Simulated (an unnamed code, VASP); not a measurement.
## SnO: VASP beside the unnamed code

One calculation is typed for both programs; each brings its own data sets. How far apart do they land? The cell is generated by rule, not measured, and may not be a known phase. The cell is taken from a series of runs on this material, whose earlier steps may have relaxed, scaled, displaced or heated it; both programs get it as it stands.

Program: the unnamed code. Level of theory: plane waves, with VASP 6.6.1 beside it; PBEsol. Results are calculated unless marked as measured.

The structure was built from a prototype and need not be the compound's stable phase.

### Step 1. Starting point

Symmetry: Pm-3m, No. 221, cubic system. The conventional cell has a = 3.081 Å, b = 3.081 Å, c = 3.081 Å, α = 90.00°, β = 90.00°, γ = 90.00°. Sn has 8 O at 2.67 Å nearest. Nearest to O lie 8 Sn at 2.67 Å. Farther neighbours and most contacts between anions are not listed.

### Step 2. The unnamed code: zone-centre phonons, PBEsol

The unnamed code runs on its default PAW (the set named soft_2) files.

Second derivatives magnify differences that forces hide, and they need a tight electronic threshold.

Contents of input.yaml:

```yaml
crystal:
  lattice:
    - [3.0805550157, 0.0, 0.0]
    - [0.0, 3.0805550157, 0.0]
    - [0.0, 0.0, 3.0805550157]
  atoms:
    - { symbol: Sn, position: [0.0, 0.0, 0.0] }
    - { symbol: O, position: [0.5, 0.5, 0.5] }
kpoints:
  mp_grid: { grid: [12, 12, 12] }
hamiltonian:
  xc: pbesol
scf:
  occupations: { method: methfessel_paxton, width: 0.15 }
output:
  eigenvalues: true
phonons:
  method: dfpt
  qmesh: [4, 4, 4]
  temperatures: { t_max: 1000, t_step: 50 }
  qpath:
    path:
      - [[0.0, 0.0, 0.0], [0.0, 0.5, 0.0], [0.5, 0.5, 0.0], [0.0, 0.0, 0.0], [0.5, 0.5, 0.5], [0.0, 0.5, 0.0]]
      - [[0.5, 0.5, 0.5], [0.5, 0.5, 0.0]]
    npoints: 10
```

On the command line:

```sh
> dft run input.yaml --threads 4 --pin off --max-ram 7168MiB --backend cpu --events-out ev --progress --plain --runs-dir out
```

Numbers of over 12 decimals in the logs are rounded to 6 here.

Log:

```text
Engine: dft, aarch64-unknown-linux-gnu
Pseudopotentials: kind: paw
Pseudopotential: Sn, paw, valence charge 14, recommended cutoff 420 eV (normal), Sn.paw
Pseudopotential: O, paw, valence charge 6, recommended cutoff 420 eV (normal), O.paw
Functional definition: PBEsol
  exchange = pbesol_x
  correlation = pbesol_c
Crystal: 2 atoms, lattice volume = 29.234 Å³
Basis set: ecut = 420 eV, 587 PW (Γ), exchange–correlation on 48×48×48 points (8 copies of the dense FFT grid, shifted against one another)
Bands: 14, of which v1, the nominal top of the filled ones, is band 10 counted from 1 (9 counted from 0)
Symmetry: 48 space group operations
k-points: 84 of 1728
Non-local potential: Sn, projectors of the file, l = 0: 2, l = 1: 2, l = 2: 2, l = 3: 2
Non-local potential: O, projectors of the file, l = 0: 2, l = 1: 2, l = 2: 1
PAW form: soft (Blöchl's): semilocal exchange-correlation on the pseudo side does not see the compensation charge
PAW frozen core: Sn, regenerated for the run's functional, and the local potential with it (the file was generated under x = pbe(κ = 0.804, μ = 0.219515), c = pbe(β = 0.066725))
PAW frozen core: O, regenerated for the run's functional, and the local potential with it (the file was generated under x = pbe(κ = 0.804, μ = 0.219515), c = pbe(β = 0.066725))
PAW one-centre angular grid: Sn, 590 points (default); XC on 64 Gauss nodes
PAW one-centre angular grid: O, 110 points (default); XC on 64 Gauss nodes
Initial density: superposition of atomic densities (neutral atoms: chi_scale 0, normalization atom), corrected by the library's trained network
Initial wavefunctions: pseudopotential atomic-orbital guess
Functional: x = pbesol(κ = 0.804, μ = 0.123457), c = pbesol(β = 0.046)
SCF iter   1: F=—  HF=-6509.226150 eV  |F-HF|=—  |Δ(HF+E_count)|=         —  Δρ=1.13e-2  dr2=3.01e-2  ethr=1.77e-3  ⟨swp⟩=5.1  Hψ=5942  notcnv=0
preconditioner: auto → none  [insulator: Δε(μ)=0.265 eV  Ē_g=20.016 eV  σ=0.150 eV  W_gap=0.65  n_scr=6 (ndim 8)  ℏωp=30.7 eV  f_vac=0.000  D(μ)=0.16/eV (n_scr^D=0)  ε∞_Penn≈3.4]
SCF iter   2: F=—  HF=-6509.218242 eV  |F-HF|=—  |Δ(HF+E_count)|=   7.91e-3  S|Δr|=    0.00e0  Δρ=3.69e-3  dr2=4.11e-3  ethr=1.50e-4  ⟨swp⟩=1.6  Hψ=2008  notcnv=0
SCF iter   3: F=—  HF=-6509.217512 eV  |F-HF|=—  |Δ(HF+E_count)|=   7.30e-4  S|Δr|=    0.00e0  Δρ=5.21e-4  dr2=8.05e-5  ethr=2.06e-5  ⟨swp⟩=2.0  Hψ=1329  notcnv=0
SCF iter   4: F=—  HF=-6509.217506 eV  |F-HF|=—  |Δ(HF+E_count)|=   5.81e-6  S|Δr|=    0.00e0  Δρ=1.10e-4  dr2=2.49e-6  ethr=4.02e-7  ⟨swp⟩=1.7  Hψ=1301  notcnv=0
SCF iter   5: F=—  HF=-6509.217506 eV  |F-HF|=—  |Δ(HF+E_count)|=   2.40e-7  S|Δr|=    0.00e0  Δρ=1.05e-5  dr2=1.04e-8  ethr=1.24e-8  ⟨swp⟩=2.3  Hψ=1503  notcnv=0
SCF iter   6: F=—  HF=-6509.217506 eV  |F-HF|=—  |Δ(HF+E_count)|=   2.06e-8  S|Δr|=    0.00e0  Δρ=5.07e-7  dr2=4.83e-11  ethr=5.19e-11  ⟨swp⟩=2.0  Hψ=2006  notcnv=0
SCF iter   7: F=-6509.217506 eV  HF=-6509.217506 eV  |F-HF|=0.00e0  |Δ(HF+E_count)|=  2.64e-11  S|Δr|=    0.00e0  Δρ=1.19e-7  dr2=2.80e-12  ethr=1.00e-12  ⟨swp⟩=5.2  Hψ=4876  notcnv=0
SCF 1 converged in 7 iterations: F = -6509.217506 eV  dr2 = 2.80e-12
  greatest PAW one-centre occupation: 0.993 electrons in one spin orbital (limit 2), on the Sn atom at site 0 (counted from 0), in its partial waves of l = 2
Initial density: read from a saved state, or passed on in memory by an earlier SCF of this step, an earlier step, the calling program or the single point that the run made first
iter 1 solved again at ethr=7.25e-8 eV; its pass at ethr=3.10e-3 eV (dr2=1.45e-5 eV) is discarded
SCF iter   1: F=—  HF=-6509.217508 eV  |F-HF|=—  |Δ(HF+E_count)|=         —  Δρ=8.01e-7  dr2=1.56e-10  ethr=7.25e-8  ⟨swp⟩=3.0  Hψ=8851  notcnv=0
eigensolver tolerance schedule: the retry pair's looser diagonalisation over-reported the residual by 92925.45 of it (diagonalisation noise at an unbounded share of the residual, at the tolerance the schedule requests for it); recorded, not acted on — ethr = c·dr2/N_el stays at c = 1.0e-1
preconditioner: auto → none  [metal: Δε(μ)=0.082 eV  Ē_g=20.083 eV  σ=0.150 eV  W_gap=0.42  n_scr=6 (ndim 8)  ℏωp=30.7 eV  f_vac=0.000  D(μ)=0.16/eV (n_scr^D=0)]
SCF iter   2: F=—  HF=-6509.217506 eV  |F-HF|=—  |Δ(HF+E_count)|=   2.26e-6  S|Δr|=    0.00e0  Δρ=4.76e-7  dr2=5.27e-11  ethr=1.00e-12  ⟨swp⟩=3.0  Hψ=2452  notcnv=0
SCF iter   3: F=—  HF=-6509.217506 eV  |F-HF|=—  |Δ(HF+E_count)|=  7.28e-12  S|Δr|=    0.00e0  Δρ=2.62e-7  dr2=1.63e-11  ethr=1.00e-12  ⟨swp⟩=1.0  Hψ=1176  notcnv=0
SCF iter   4: F=-6509.217506 eV  HF=-6509.217506 eV  |F-HF|=7.28e-12  |Δ(HF+E_count)|=  5.46e-12  S|Δr|=    0.00e0  Δρ=1.76e-7  dr2=7.47e-12  ethr=1.00e-12  ⟨swp⟩=2.9  Hψ=3372  notcnv=0
SCF 2 converged in 4 iterations: F = -6509.217506 eV  dr2 = 7.47e-12
phonons: the bands overlap, so this run is a metal and interpolates without the dipole-dipole term. If the crystal is really an insulator or semiconductor, its LO-TO splitting is missing
NSCF: frozen V_eff on 84 k-points
NSCF: frozen V_eff on 196 k-points
DFPT response loops at q = (0, 0, 0) (fractional): preconditioner auto → Kerker (q_TF=auto, 2.561 Å⁻¹) (partly filled bands, converged f_vac=0.000); β = 1.00, the filter's whole step (`scf.mixing.beta` (0.50) is not read by the response loops under this deck's `scf.mixing.preconditioner`; to damp them name `kerker` or `kerker_dos`, under which they read `scf.mixing.beta`, and type it under 1.00, their step now; both keys bind the ground state too); Broyden in place of MSR1
NSCF: frozen V_eff on 1176 k-points
DFPT response loops at q = (0, 0, 0.25) (fractional): mixed as the last ones told, above
NSCF: frozen V_eff on 686 k-points
DFPT response loops at q = (0, 0, -0.5) (fractional): mixed as the last ones told, above
NSCF: frozen V_eff on 2016 k-points
DFPT response loops at q = (0, 0.25, 0.25) (fractional): mixed as the last ones told, above
NSCF: frozen V_eff on 1176 k-points
DFPT response loops at q = (0, 0.25, -0.5) (fractional): mixed as the last ones told, above
NSCF: frozen V_eff on 686 k-points
DFPT response loops at q = (0, -0.5, -0.5) (fractional): mixed as the last ones told, above
NSCF: frozen V_eff on 1872 k-points
DFPT response loops at q = (0.25, 0.25, 0.25) (fractional): mixed as the last ones told, above
NSCF: frozen V_eff on 2016 k-points
DFPT response loops at q = (0.25, 0.25, -0.5) (fractional): mixed as the last ones told, above
NSCF: frozen V_eff on 1176 k-points
DFPT response loops at q = (0.25, -0.5, -0.5) (fractional): mixed as the last ones told, above
NSCF: frozen V_eff on 392 k-points
DFPT response loops at q = (-0.5, -0.5, -0.5) (fractional): mixed as the last ones told, above
SCF converged after 7 iterations
Stability not checked: this state was not tested for a lower state beside it, because cold or Methfessel-Paxton smearing, or corrected tetrahedra, fill the levels in a way that the test cannot read (fill_not_monotonic; see scf.lower_state_search)
Free energy (F): -6509.217506 eV
Harris-Foulkes:  -6509.217506 eV  (|F-HF|=0.00e0)
Internal energy: -6509.217356 eV  (E = F + TS)
E sigma→0 (E₀):  -6509.217468 eV
Entropy (-TS):   -0.000149 eV (-0.075 meV/atom)
Fermi energy:    12.041925 eV
--- Per-component energies (eV) ---
  E_band       = -40.470142
  E_kinetic    = 358.626053
  E_local      = -890.229815  (includes V_loc(G=0)·N_el)
  E_nonlocal   = 17.175187
  E_hartree    = 524.160831
  E_xc         = -453.568530
  E_vxc        = -191.863827  (∫ρ·V_xc dr)
  E_paw        = -4212.367725  (= ΣΔE_a)
  E_vpaw       = -382.501788  (= ΣTr[D̂ρ^β])
  E_aug_tail   = 0.002315  (compensation charges beyond the density's cutoff)
  E_ewald      = -1853.335800
  E_core_change = 0.320128  (= ΣΔE_core)
  E_smearing   = -0.000149  (= −TS)
  E_closure    = -0.000000  (closes the sum)
  Σ components = -6509.217506   (vs F -6509.217506, Δ=0.00e0)
--- Band table (eV; the first three rows and the last of 84) ---
  k-point 0: bands = [... 6 lower, 4.4632, 9.2804, 9.2804, 9.2804, 19.9630, 19.9630, 20.2366, 20.2366]
  k-point 1: bands = [... 6 lower, 4.3587, 9.3107, 9.3291, 9.3291, 18.5207, 20.0460, 20.1909, 20.1909]
  k-point 2: bands = [... 6 lower, 4.0677, 9.4197, 9.4644, 9.4644, 16.9667, 20.0508, 20.0508, 20.2959]
  k-point 83: bands = [... 6 lower, 8.4427, 8.4427, 8.4427, 10.8772, 11.8214, 11.8214, 11.8214, 24.4953]
--- Phonons (Γ-DFPT): 2 representative perturbations + reference (Σ response iterations 7) ---
  ASR residual: 1.046e-4 → 0.000e0 eV/Å²; symmetrization residual: 3.010e-6 eV/Å²
  ASR residual per site (eV/Å²): 1.05e-4 7.05e-5
  Γ frequencies (cm⁻¹): -268.74 -268.74 -268.74 0.00 0.00 0.00
--- Phonons (arbitrary-q DFPT): 10 irreducible q on the 4×4×4 mesh ---
  q = [0.0000, 0.0000, 0.0000] (star 1, of the zone-centre solve; hermiticity 1.61e-6, symmetrization 5.22e-12): -268.74 -268.74 -268.74 -0.00 0.00 0.00
  q = [0.0000, 0.0000, 0.2500] (star 6, 4 solved perturbations in 1848 linear systems a pass and spin channel, the states on 588 of 1728 k-point pairs; hermiticity 3.61e-7, symmetrization 7.39e-13): -187.53 -187.53 -25.58 -25.58 130.41 268.00
  q = [0.0000, 0.0000, -0.5000] (star 3, 4 solved perturbations in 1078 linear systems a pass and spin channel, the states on 343 of 1728 k-point pairs; hermiticity 1.11e-14, symmetrization 2.55e-12): -96.45 -96.45 44.28 44.28 187.81 322.92
  q = [0.0000, 0.2500, 0.2500] (star 12, 4 solved perturbations in 3108 linear systems a pass and spin channel, the states on 1008 of 1728 k-point pairs; hermiticity 7.98e-7, symmetrization 3.70e-14): -264.84 -166.41 -57.28 105.38 118.78 255.00
  q = [0.0000, 0.2500, -0.5000] (star 12, 6 solved perturbations on 588 of 1728 k-point pairs; hermiticity 1.24e-7, symmetrization 2.19e-14): -153.44 -108.62 -104.74 -83.03 168.23 173.97
  q = [0.0000, -0.5000, -0.5000] (star 3, 4 solved perturbations in 1078 linear systems a pass and spin channel, the states on 343 of 1728 k-point pairs; hermiticity 2.45e-7, symmetrization 1.33e-13): -282.82 -282.82 -166.66 -121.00 146.77 146.77
  q = [0.2500, 0.2500, 0.2500] (star 8, 2 solved perturbations on 936 of 1728 k-point pairs; hermiticity 3.25e-7, symmetrization 4.72e-12): -122.85 -122.85 -95.53 111.46 111.46 158.01
  q = [0.2500, 0.2500, -0.5000] (star 12, 4 solved perturbations in 3108 linear systems a pass and spin channel, the states on 1008 of 1728 k-point pairs; hermiticity 4.90e-7, symmetrization 1.50e-12): -221.69 -145.98 44.16 143.47 157.14 203.72
  q = [0.2500, -0.5000, -0.5000] (star 6, 4 solved perturbations in 1848 linear systems a pass and spin channel, the states on 588 of 1728 k-point pairs; hermiticity 2.65e-7, symmetrization 5.24e-13): 28.82 55.53 55.53 162.26 164.28 164.28
  q = [-0.5000, -0.5000, -0.5000] (star 1, 2 solved perturbations on 196 of 1728 k-point pairs; hermiticity 7.05e-14, symmetrization 1.41e-11): 121.49 121.49 121.49 255.08 255.08 255.08
  sum rule: each row above includes the acoustic sum rule's correction from the zone centre's row sums; it moved no ω² by more than (1.09 cm⁻¹)²
  mesh force constants: q→R imaginary residual 3.40e-18; ASR residual 1.046e-4 → 0.000e0 eV/Å²; symmetrization residual 3.109e-15 eV/Å²
  interpolated dispersion: 62 rows × 6 modes
  density of states and harmonic sums: on the 20×20×20 q-mesh, interpolated from the force constants of a 4×4×4 supercell (no non-analytic term)
  largest difference from the sums on the solved wave vectors: F 1.81e-3 eV, S 3.20e-6 and C_V 1.78e-6 eV/K
  zero-point energy: 0.028993 eV/cell   skipped modes (ω ≤ 0): 791, of them read as no rigid motion or as one in doubt: 788 (2.793e0 modes/cell left out, lowest -282.82 cm⁻¹)   left out of the sums: 4.66e-1 of the cell's modes: C_V's classical limit lies that fraction below 3 k_B per atom; for a crystal, a wire or a layer, F and S can be off by more, and a phonons.interpolated_qmesh denser along its periods is the remedy for the sampling
```

It took 2.5 min on 4 threads of Arm Neoverse V2, shared host.

(Continued in part 2 of 2.)

[Lines on the potential files, build, host, timing and source positions are cut from VASP's logs without a mark.]

[Logs are printed without paths, hosts, clocks, repeated set-up lines and the standing remarks that a program may print on its own settings, such as how far it seeks lower states.]

[Hosts, paths, dates, database ids (printed as entryN), source tags and the programs' standing remarks are cut or masked in the printed files.]

[VASP runs that did not converge can be left out without a line of their own.]
